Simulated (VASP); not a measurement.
Calculation: LDA (Ceperley-Alder, Perdew-Zunger), VASP's LDA PAW potentials (set 64) (plane waves; VASP).

VASP ran on this input.

**INCAR**
```
# general
SYSTEM =NbN
PREC   =Accurate
ENCUT  =620   # plane-wave cut-off (eV)
LREAL  =.FALSE.   # projection in real space or not
LASPH  =.TRUE.

# electronic loop
EDIFF  =1E-6   # SCF stop (eV)
NELM   =100   # most electronic steps
ALGO   =Normal
LMAXMIX=4

# smearing
ISMEAR =1   # Methfessel-Paxton
SIGMA  =0.1   # width (eV)

# ions
IBRION =2
NSW    =40   # most ionic steps
ISIF   =3
EDIFFG =-0.02   # ionic stop
PSTRESS=300   # kbar

# output
LWAVE  =.FALSE.
LCHARG =.FALSE.
```

**KPOINTS**
```
Automatic
0
G
15 15 15
```

POSCAR:
```
NbN
1
    0.0000000000     2.1407826734     2.1407826734
    2.1407826734     0.0000000000     2.1407826734
    2.1407826734     2.1407826734    -0.0000000000
Nb N
1 1
Direct
  0.0000000000   0.0000000000   0.0000000000
  0.5000000000   0.5000000000   0.5000000000
```

POTCAR, in this order: Nb_sv N (LDA.64 set). Program: vasp_std.

What VASP printed:

**OSZICAR**
```
       N       E                     dE             d eps       ncg     rms          rms(c)
DAV:   1     0.207314481116E+03    0.20731E+03   -0.11484E+04  3128   0.170E+03
DAV:   2    -0.123051523614E+02   -0.21962E+03   -0.21139E+03  3614   0.576E+02
DAV:   3    -0.254700363303E+02   -0.13165E+02   -0.12545E+02  4436   0.119E+02
DAV:   4    -0.261929148478E+02   -0.72288E+00   -0.71527E+00  4617   0.265E+01
DAV:   5    -0.262235866448E+02   -0.30672E-01   -0.30661E-01  4752   0.454E+00    0.139E+01
DAV:   6    -0.229354982295E+02    0.32881E+01   -0.15085E+01  5098   0.407E+01    0.489E+00
DAV:   7    -0.228070795403E+02    0.12842E+00   -0.66700E-01  4779   0.954E+00    0.317E+00
DAV:   8    -0.227884940794E+02    0.18585E-01   -0.15015E-01  4220   0.409E+00    0.858E-01
DAV:   9    -0.227852653460E+02    0.32287E-02   -0.30213E-02  4153   0.162E+00    0.440E-01
DAV:  10    -0.227852395669E+02    0.25779E-04   -0.24782E-03  5267   0.589E-01    0.169E-01
DAV:  11    -0.227851573964E+02    0.82170E-04   -0.48839E-04  4130   0.227E-01    0.351E-02
DAV:  12    -0.227851564582E+02    0.93823E-06   -0.28529E-05  3884   0.645E-02    0.869E-03
DAV:  13    -0.227851560182E+02    0.43995E-06   -0.20975E-06  3083   0.194E-02
   1 F= -.19110993E+02 E0= -.19110986E+02  d E =-.191110E+02
       N       E                     dE             d eps       ncg     rms          rms(c)
DAV:   1    -0.233593833423E+02   -0.57423E+00   -0.37632E+01  3220   0.102E+02    0.101E+01
DAV:   2    -0.224810754721E+02    0.87831E+00   -0.22077E+00  4217   0.244E+01    0.319E+00
DAV:   3    -0.223029498491E+02    0.17813E+00   -0.11379E+00  5318   0.122E+01    0.182E+00
DAV:   4    -0.223234465892E+02   -0.20497E-01   -0.37834E-02  4271   0.238E+00    0.836E-01
DAV:   5    -0.223386254584E+02   -0.15179E-01   -0.42616E-02  5699   0.175E+00    0.434E-01
DAV:   6    -0.223408764950E+02   -0.22510E-02   -0.40835E-03  5786   0.577E-01    0.160E-01
DAV:   7    -0.223405831469E+02    0.29335E-03   -0.43035E-04  4561   0.212E-01    0.404E-02
DAV:   8    -0.223405633290E+02    0.19818E-04   -0.98616E-05  5572   0.915E-02    0.746E-03
DAV:   9    -0.223405633130E+02    0.15934E-07   -0.19043E-06  2894   0.181E-02
   2 F= -.18984388E+02 E0= -.18984399E+02  d E =0.126606E+00
       N       E                     dE             d eps       ncg     rms          rms(c)
DAV:   1    -0.232465030254E+02   -0.90594E+00   -0.21130E+01  3225   0.779E+01    0.639E+00
DAV:   2    -0.228236943472E+02    0.42281E+00   -0.15753E+00  4355   0.198E+01    0.256E+00
DAV:   3    -0.227027033756E+02    0.12099E+00   -0.58965E-01  5641   0.917E+00    0.101E+00
DAV:   4    -0.227113463749E+02   -0.86430E-02   -0.19935E-02  4252   0.138E+00    0.563E-01
DAV:   5    -0.227195293559E+02   -0.81830E-02   -0.16731E-02  5812   0.780E-01    0.211E-01
DAV:   6    -0.227209426262E+02   -0.14133E-02   -0.19118E-03  5542   0.572E-01    0.113E-01
DAV:   7    -0.227210160550E+02   -0.73429E-04   -0.44985E-04  5710   0.153E-01    0.139E-02
DAV:   8    -0.227210120031E+02    0.40518E-05   -0.11208E-05  3505   0.425E-02    0.117E-02
DAV:   9    -0.227210147399E+02   -0.27367E-05   -0.33111E-06  3811   0.223E-02    0.201E-03
DAV:  10    -0.227210147378E+02    0.20375E-08   -0.37884E-07  1765   0.678E-03
   3 F= -.19124551E+02 E0= -.19124555E+02  d E =-.135584E-01
```

**OUTCAR**
```
------------------------ aborting loop because EDIFF is reached ----------------------------------------
  FORCE on cell =-STRESS in cart. coord.  units (eV):
  Direction    XX          YY          ZZ          XY          YZ          ZX
  --------------------------------------------------------------------------------------
  Total        3.5613785      3.5613785      3.5613785     -0.0000000     -0.0000000      0.0000000
  in kB      297.0733957    297.0733957    297.0733957     -0.0000000     -0.0000000      0.0000000
  external PRESSURE =      -2.9266043 kB  Pullay stress =     300.0000000 kB
  volume of cell :       19.21
      direct lattice vectors                 reciprocal lattice vectors
    -0.000000000  2.125584238  2.125584238    -0.235229445  0.235229445  0.235229445
     2.125584238  0.000000000  2.125584238     0.235229445 -0.235229445  0.235229445
     2.125584238  2.125584238  0.000000000     0.235229445  0.235229445 -0.235229445
  FREE ENERGIE OF THE ION-ELECTRON SYSTEM (eV)
  ---------------------------------------------------
  free  energy   TOTEN  =       -22.7210147378 eV

  energy  without entropy=      -22.7210244445  energy(sigma->0) =      -22.72101797
  enthalpy is  TOTEN    =       -19.1245514547 eV   P V=        3.5964632832

 reached required accuracy - stopping structural energy minimisation
```
(Selected blocks of OUTCAR.)

CONTCAR:
```
NbN
   1.00000000000000
    -0.0000000000000000    2.1255842380346337    2.1255842380346337
     2.1255842380346337    0.0000000000000000    2.1255842380346337
     2.1255842380346337    2.1255842380346337    0.0000000000000000
  Nb              N
     1     1
Direct
     0.0000000000000000    0.0000000000000000    0.0000000000000000
     0.5000000000000000    0.5000000000000000    0.5000000000000000
```

### OUTCAR
```
 val. band max:       15.3845123606   @ k =   0.2667   0.0667   0.0000

 cond. band min:      15.4344463603   @ k =   0.4000   0.0667   0.0000


 Fermi energy:        15.4170383066

 k-point     1 :       0.0000    0.0000    0.0000
  band No.  band energies     occupation
      1     -40.5949      2.00000
      2     -16.2841      2.00000
      3     -16.2841      2.00000
      4     -16.2841      2.00000
      5      -2.5759      2.00000
      6      11.8314      2.00000
      7      11.8314      2.00000
      8      11.8314      2.00000
      9      13.1424      2.00000
     10      13.1424      2.00000
     11      13.1424      2.00000
     12      15.2712      2.05894
     13      15.2712      2.05894

 k-point     2 :       0.0667    0.0000    0.0000
  band No.  band energies     occupation
      1     -40.5857      2.00000
      2     -16.3579      2.00000
      3     -16.2896      2.00000
      4     -16.2896      2.00000
      5      -2.4530      2.00000
      6      11.2518      2.00000
      7      11.3601      2.00000
      8      11.3601      2.00000
      9      13.3346      2.00000
     10      13.3346      2.00000
     11      13.4809      2.00000
     12      15.7982     -0.00000
     13      15.7982     -0.00000

 k-point     3 :       0.1333    0.0000    0.0000
  band No.  band energies     occupation
      1     -40.5597      2.00000
      2     -16.5618      2.00000
      3     -16.3051      2.00000
      4     -16.3051      2.00000
      5      -2.1053      2.00000
      6      10.1697      2.00000
      7      10.4825      2.00000
      8      10.4825      2.00000
      9      13.7488      2.00000
     10      13.7488      2.00000
     11      13.9641      2.00000
     12      16.9886     -0.00000
     13      16.9886     -0.00000

 k-point     4 :       0.2000    0.0000    0.0000
  band No.  band energies     occupation
      1     -40.5210      2.00000
      2     -16.8503      2.00000
      3     -16.3277      2.00000
...
```

Energy and stress use the plane-wave basis of the starting cell.

The compound is NbN in the rock salt structure, the cubic δ form, which competes with hexagonal ones. This run relaxes it under an external pressure of 30 GPa. Symmetry was kept, so distortions that lower it aren't found. VASP warned that the highest band is occupied, so more bands are needed.
